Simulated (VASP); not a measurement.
These are LDA (Ceperley-Alder, Perdew-Zunger) with spin-orbit coupling, VASP's LDA PAW potentials (set 64) (plane waves; VASP) values and carry that method's errors.

VASP ran on this input.

POSCAR:
```
Ba2NF
1
    1.9692604947     1.1369526316     6.5143944352
   -1.9692604947     1.1369526316     6.5143944352
    0.0000000000    -2.2739062186     6.5143944311
Ba N F
2 1 1
Direct
  0.7564953591   0.7564953591   0.7564953591
  0.2435046409   0.2435046409   0.2435046409
  0.5000000000   0.5000000000   0.5000000000
  0.0000000000   0.0000000000   0.0000000000
```

**INCAR**
```
SYSTEM = Ba2NF
PREC = Accurate
ENCUT = 520
EDIFF = 1E-6
NELM = 100
ALGO = Normal
LREAL = .FALSE.
LASPH = .TRUE.
ISMEAR = 0
SIGMA = 0.05
LMAXMIX = 4
LWAVE = .FALSE.
LCHARG = .FALSE.
LSORBIT = .TRUE.
MAGMOM = 0 0 0 0 0 0 0 0 0 0 0 0
GGA_COMPAT = .FALSE.
```

**KPOINTS**
```
Automatic mesh
0
Gamma
6 6 6
0 0 0
```

### KPOINTS_OPT
```
k-points along high-symmetry lines
7
Line-mode
Reciprocal
  0.000000   0.000000   0.000000 ! GAMMA
  0.500000   0.500000   0.500000 ! T

  0.500000   0.500000   0.500000 ! T
  0.813167   0.186833   0.500000 ! H_2

  0.500000  -0.186833   0.186833 ! H_0
  0.500000   0.000000   0.000000 ! L

  0.500000   0.000000   0.000000 ! L
  0.000000   0.000000   0.000000 ! GAMMA

  0.000000   0.000000   0.000000 ! GAMMA
  0.343416  -0.343416   0.000000 ! S_0

  0.656584   0.000000   0.343416 ! S_2
  0.500000   0.000000   0.500000 ! F

  0.500000   0.000000   0.500000 ! F
  0.000000   0.000000   0.000000 ! GAMMA
```

POTCAR, in this order: Ba_sv N F (LDA.64 set). Program: vasp_ncl.

The resulting files:

### OUTCAR
```
 ion  position               nearest neighbor table
   1  0.756  0.756  0.756-   3 2.73   3 2.73   3 2.73   4 2.87   4 2.87   4 2.87   2 3.77   2 3.77
                             2 3.77   2 4.18   2 4.18   2 4.18
   2  0.244  0.244  0.244-   3 2.73   3 2.73   3 2.73   4 2.87   4 2.87   4 2.87   1 3.77   1 3.77
                             1 3.77   1 4.18   1 4.18   1 4.18
   3  0.500  0.500  0.500-   2 2.73   1 2.73   2 2.73   2 2.73   1 2.73   1 2.73
   4  0.000  0.000  0.000-   1 2.87   2 2.87   1 2.87   1 2.87   2 2.87   2 2.87
  LATTYP: Found a trigonal (rhomboedric) cell.
 ALAT       =     6.8998538419
 COS(alpha) =     0.8370866965
 Subroutine PRICEL returns:
 Original cell was already a primitive cell.
 Subroutine GETGRP returns: Found 12 space group operations
The static configuration has the point symmetry D_3d.
The dynamic configuration has the point symmetry D_3d.
The overall configuration has the point symmetry D_3d.
 Subroutine INISYM returns: Found 12 space group operations
 Subroutine IBZKPT returns following result:
 Found     32 irreducible k-points:

 Following reciprocal coordinates:
            Coordinates               Weight
  0.000000  0.000000  0.000000      1.000000
  0.166667  0.000000 -0.000000      6.000000
  0.333333  0.000000 -0.000000      6.000000
...
```

File OSZICAR:
```
       N       E                     dE             d eps       ncg     rms          rms(c)
DAV:   1     0.223427860733E+03    0.22343E+03   -0.15387E+04  2560   0.146E+03
DAV:   2    -0.130591601279E+02   -0.23649E+03   -0.22476E+03  3496   0.298E+02
DAV:   3    -0.285539603372E+02   -0.15495E+02   -0.15372E+02  3160   0.816E+01
DAV:   4    -0.290806870068E+02   -0.52673E+00   -0.52604E+00  4032   0.122E+01
DAV:   5    -0.290867091640E+02   -0.60222E-02   -0.60209E-02  3032   0.141E+00    0.130E+01
DAV:   6    -0.240558682793E+02    0.50308E+01   -0.38500E+01  2704   0.320E+01    0.861E+00
DAV:   7    -0.236650906750E+02    0.39078E+00   -0.46899E+00  3024   0.118E+01    0.364E+00
DAV:   8    -0.235537219588E+02    0.11137E+00   -0.64888E-01  2928   0.438E+00    0.120E+00
DAV:   9    -0.235383180505E+02    0.15404E-01   -0.96138E-02  3608   0.165E+00    0.595E-01
DAV:  10    -0.235392959972E+02   -0.97795E-03   -0.15470E-02  2960   0.701E-01    0.359E-01
DAV:  11    -0.235392246092E+02    0.71388E-04   -0.17348E-03  3136   0.269E-01    0.101E-01
DAV:  12    -0.235391064585E+02    0.11815E-03   -0.97846E-04  3096   0.143E-01    0.268E-02
DAV:  13    -0.235391042404E+02    0.22181E-05   -0.87007E-05  3320   0.531E-02    0.161E-02
DAV:  14    -0.235391048232E+02   -0.58273E-06   -0.65686E-06  3056   0.173E-02
   1 F= -.23539105E+02 E0= -.23539105E+02  d E =-.213845E-17  mag=     0.0000    -0.0000    -0.0000
       N       E                     dE             ncg
       N       E                     dE             ncg
```

OUTCAR:
```
------------------------ aborting loop because EDIFF is reached ----------------------------------------
  FORCE on cell =-STRESS in cart. coord.  units (eV):
  Direction    XX          YY          ZZ          XY          YZ          ZX
  --------------------------------------------------------------------------------------
  Total       -0.0330400     -0.0330400     -0.0086329      0.0000000      0.0000000      0.0000000
  in kB       -0.6048946     -0.6048945     -0.1580512      0.0000000      0.0000000      0.0000000
  external PRESSURE =      -0.4559468 kB  Pullay stress =       0.0000000 kB
  volume of cell :       87.51
      direct lattice vectors                 reciprocal lattice vectors
     1.969260495  1.136952632  6.514394435     0.253902417  0.146590645  0.051168744
    -1.969260495  1.136952632  6.514394435    -0.253902417  0.146590645  0.051168744
     0.000000000 -2.273906219  6.514394431     0.000000000 -0.293181291  0.051168722
 POSITION                                       TOTAL-FORCE (eV/Angst)
 -----------------------------------------------------------------------------------
      0.00000     -0.00000     14.78433         0.000000      0.000000     -0.015981
      0.00000     -0.00000      4.75886         0.000000     -0.000000      0.015981
      0.00000     -0.00000      9.77159         0.000000      0.000000      0.000000
      0.00000      0.00000      0.00000         0.000000      0.000000     -0.000000
 -----------------------------------------------------------------------------------
    total drift:                               -0.000000     -0.000000      0.000000
  FREE ENERGIE OF THE ION-ELECTRON SYSTEM (eV)
  ---------------------------------------------------
  free  energy   TOTEN  =       -23.5391048232 eV

  energy  without entropy=      -23.5391048232  energy(sigma->0) =      -23.53910482

 Ion:    1  E_soc:     -0.4149030

 Ion:    2  E_soc:     -0.4149030

 Ion:    3  E_soc:     -0.0002849

 Ion:    4  E_soc:     -0.0007257
```
(Selected blocks of OUTCAR.)

The structure comes from a computed database's Ba2NF entry (R-3m); how it stands against other phases isn't given here. It was relaxed first, which changed the volume by -6 %.
